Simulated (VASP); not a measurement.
VASP ran on this input.

File POSCAR:
```
TiAl
1
    2.8866000000     0.0000000000     0.0000000000
    0.0000000000     2.8866000000     0.0000000000
    0.0000000000     0.0000000000     4.1514000000
Ti Al
1 1
Direct
  0.0000000000   0.0000000000   0.0000000000
  0.5000000000   0.5000000000   0.5000000000
```

### INCAR
```
SYSTEM = TiAl
PREC = Accurate
ENCUT = 400
EDIFF = 1E-6
NELM = 100
ALGO = Normal
LREAL = .FALSE.
LASPH = .TRUE.
ISMEAR = 1
SIGMA = 0.1
GGA = PE
LMAXMIX = 4
LWAVE = .FALSE.
LCHARG = .FALSE.
ISIF = 2
LEPSILON = .TRUE.
```

KPOINTS:
```
Automatic mesh
0
Gamma
10 10 7
0 0 0
```

POTCAR, in this order: Ti_sv Al (PBE.64 set). Program: vasp_std.

The resulting files:

standard output:
```
...
RMM:   8    -0.752069863778E+01    0.17709E-04   -0.47952E-04  7148   0.817E-02    0.564E-03
RMM:   9    -0.752090340799E+01   -0.20477E-03   -0.39573E-04  6996   0.463E-02    0.417E-03
RMM:  10    -0.752084067670E+01    0.62731E-04   -0.23291E-04  7004   0.248E-02    0.154E-03
RMM:  11    -0.752086463876E+01   -0.23962E-04   -0.16856E-04  7797   0.129E-02    0.630E-04
RMM:  12    -0.752088334274E+01   -0.18704E-04   -0.62128E-05  6937   0.642E-03    0.474E-04
RMM:  13    -0.752088378060E+01   -0.43786E-06   -0.72905E-05  5966   0.396E-03    0.403E-04
RMM:  14    -0.752089852260E+01   -0.14742E-04   -0.18851E-05  5408   0.305E-03    0.557E-05
RMM:  15    -0.752089562958E+01    0.28930E-05   -0.42152E-05  3756   0.208E-03    0.604E-05
RMM:  16    -0.752089722397E+01   -0.15944E-05   -0.18659E-05  3152   0.176E-03    0.582E-05
RMM:  17    -0.752090004304E+01   -0.28191E-05   -0.53822E-05  2933   0.163E-03    0.197E-05
RMM:  18    -0.752089976362E+01    0.27941E-06   -0.31561E-05  2611   0.154E-03    0.813E-06
 change of polarisation eV/A/(eV/A) component  1 :    14.917     3.328     1.364
 dielectric tensor                  component  1 :    79.032    17.408     7.137
 Linear response to external field, progress :
  Direction:   2
       N       E                     dE             d eps       ncg     rms          rms(c)
RMM:   1    -0.402165463023E+01   -0.40217E+01   -0.28997E+01  5265   0.173E+01
RMM:   2    -0.742893971267E+01   -0.34073E+01   -0.43654E-01  6051   0.371E+00    0.148E+00
RMM:   3    -0.746563996101E+01   -0.36700E-01   -0.21821E-01  6022   0.306E+00    0.737E-01
RMM:   4    -0.750178948038E+01   -0.36150E-01   -0.53359E-02  6216   0.236E+00    0.177E-01
RMM:   5    -0.751319453511E+01   -0.11405E-01   -0.16862E-02  6844   0.923E-01    0.995E-02
RMM:   6    -0.751803726193E+01   -0.48427E-02   -0.49433E-03  7010   0.430E-01    0.417E-02
RMM:   7    -0.752078125113E+01   -0.27440E-02   -0.15197E-03  7102   0.186E-01    0.881E-03
RMM:   8    -0.752077057311E+01    0.10678E-04   -0.79208E-04  7174   0.808E-02    0.560E-03
RMM:   9    -0.752096948828E+01   -0.19892E-03   -0.42479E-04  6993   0.459E-02    0.414E-03
RMM:  10    -0.752090993735E+01    0.59551E-04   -0.15539E-04  7011   0.246E-02    0.150E-03
RMM:  11    -0.752093438648E+01   -0.24449E-04   -0.12918E-04  7780   0.128E-02    0.570E-04
RMM:  12    -0.752095096184E+01   -0.16575E-04   -0.57331E-05  6908   0.634E-03    0.469E-04
RMM:  13    -0.752095174520E+01   -0.78336E-06   -0.45214E-05  5919   0.395E-03    0.418E-04
RMM:  14    -0.752096797473E+01   -0.16230E-04   -0.31879E-05  5481   0.313E-03    0.916E-05
RMM:  15    -0.752096421631E+01    0.37584E-05   -0.11532E-05  3768   0.210E-03    0.456E-05
RMM:  16    -0.752096489175E+01   -0.67544E-06   -0.24130E-05  3136   0.176E-03    0.532E-05
RMM:  17    -0.752096787116E+01   -0.29794E-05   -0.60096E-06  2847   0.162E-03    0.144E-05
RMM:  18    -0.752096738397E+01    0.48720E-06   -0.21974E-05  2592   0.153E-03    0.105E-05
RMM:  19    -0.752096763661E+01   -0.25264E-06   -0.42428E-06  2449   0.148E-03    0.877E-06
 change of polarisation eV/A/(eV/A) component  2 :     3.330    14.917     1.909
 dielectric tensor                  component  2 :    17.418    79.032     9.985
 Linear response to external field, progress :
  Direction:   3
       N       E                     dE             d eps       ncg     rms          rms(c)
RMM:   1    -0.628756780560E+01   -0.62876E+01   -0.51164E+01  3014   0.177E+01
RMM:   2    -0.641531397059E+01   -0.12775E+00   -0.38734E-01  3458   0.379E+00    0.216E+00
RMM:   3    -0.629924367667E+01    0.11607E+00   -0.35829E-01  3425   0.451E+00    0.950E-01
RMM:   4    -0.632424192665E+01   -0.24998E-01   -0.16143E-01  3614   0.324E+00    0.245E-01
RMM:   5    -0.634359137059E+01   -0.19349E-01   -0.42491E-02  3853   0.136E+00    0.781E-02
RMM:   6    -0.634771802539E+01   -0.41267E-02   -0.92669E-03  3838   0.561E-01    0.629E-02
RMM:   7    -0.634910773698E+01   -0.13897E-02   -0.20361E-03  3890   0.251E-01    0.272E-02
RMM:   8    -0.635003118442E+01   -0.92345E-03   -0.99048E-05  3837   0.103E-01    0.934E-03
RMM:   9    -0.635015382491E+01   -0.12264E-03   -0.10130E-04  3875   0.466E-02    0.233E-03
RMM:  10    -0.635017333255E+01   -0.19508E-04   -0.12743E-04  4252   0.200E-02    0.541E-04
RMM:  11    -0.635021312408E+01   -0.39792E-04   -0.25118E-05  4159   0.901E-03    0.549E-04
RMM:  12    -0.635019927437E+01    0.13850E-04   -0.97504E-06  3583   0.453E-03    0.168E-04
RMM:  13    -0.635020878403E+01   -0.95097E-05   -0.10323E-05  3190   0.291E-03    0.924E-05
RMM:  14    -0.635021138433E+01   -0.26003E-05   -0.24719E-06  2291   0.188E-03    0.325E-05
RMM:  15    -0.635021260329E+01   -0.12190E-05   -0.43856E-06  1902   0.148E-03    0.141E-05
RMM:  16    -0.635021427868E+01   -0.16754E-05   -0.17173E-06  1675   0.129E-03    0.153E-05
RMM:  17    -0.635021386826E+01    0.41042E-06   -0.99492E-07  1499   0.118E-03    0.434E-06
 change of polarisation eV/A/(eV/A) component  3 :     0.588     2.730    12.540
 dielectric tensor                  component  3 :     3.078    14.282    66.597
 Born effective charges drift removed
```

OUTCAR:
```
------------------------ aborting loop because EDIFF is reached ----------------------------------------

 HEAD OF MICROSCOPIC STATIC DIELECTRIC TENSOR (INDEPENDENT PARTICLE, excluding Hartree and local field effects)
 ------------------------------------------------------
          79.447623     0.000000    -0.000000
           0.000000    79.447623     0.000000
           0.000000     0.000000    68.715927
 ------------------------------------------------------

 MACROSCOPIC STATIC DIELECTRIC TENSOR (including local field effects in DFT)
 ------------------------------------------------------
          79.032108     0.000000     0.000000
           0.000000    79.032108    -0.000000
           0.000000    -0.000000    66.597328
 ------------------------------------------------------

 PIEZOELECTRIC TENSOR (including local field effects)  for field in x, y, z        (e  Angst)
          XX          YY          ZZ          XY          YZ          ZX
  --------------------------------------------------------------------------------
  x     0.00000     0.00000     0.00000     0.00000     0.00000     0.00000
  y     0.00000     0.00000     0.00000     0.00000     0.00000     0.00000
  z     0.00000     0.00000     0.00000     0.00000     0.00000     0.00000

 PIEZOELECTRIC TENSOR (including local field effects)  for field in x, y, z        (C/m^2)
          XX          YY          ZZ          XY          YZ          ZX
  --------------------------------------------------------------------------------
  x     0.00000     0.00000     0.00000     0.00000     0.00000     0.00000
  y     0.00000     0.00000     0.00000     0.00000     0.00000     0.00000
  z     0.00000     0.00000     0.00000     0.00000     0.00000     0.00000

 BORN EFFECTIVE CHARGES (including local field effects) (in |e|, cummulative output)
 ---------------------------------------------------------------------------------
 ion    1
    1    -1.14468     0.00000     0.00000
    2     0.00000    -1.14468     0.00000
    3     0.00000     0.00000     0.84730
 ion    2
    1     1.14468     0.00000     0.00000
    2     0.00000     1.14468     0.00000
    3    -0.00000     0.00000    -0.84730
```
(Selected blocks of OUTCAR.)

Question: The run ends quietly. Is anything wrong with it?

Answer: The cause: LEPSILON was set for a metal. The run ends without an error. Against the sound run, the energy per atom (σ→0) hardly moves; the pressure is nearly the same. To mend it, drop LEPSILON, since a metal has no finite static dielectric tensor or Born charges. The plain static run on this cell (PBE GGA, plane waves, VASP's PBE PAW potentials (set 64)) converges, and its OSZICAR ends with
```
   1 F= -.12342463E+02 E0= -.12341643E+02  d E =-.246046E-02
```

The compound is TiAl in the L1_0 structure. The cell was not relaxed at this level. The electron count is odd and the run is not spin-polarised, which forces a metal.
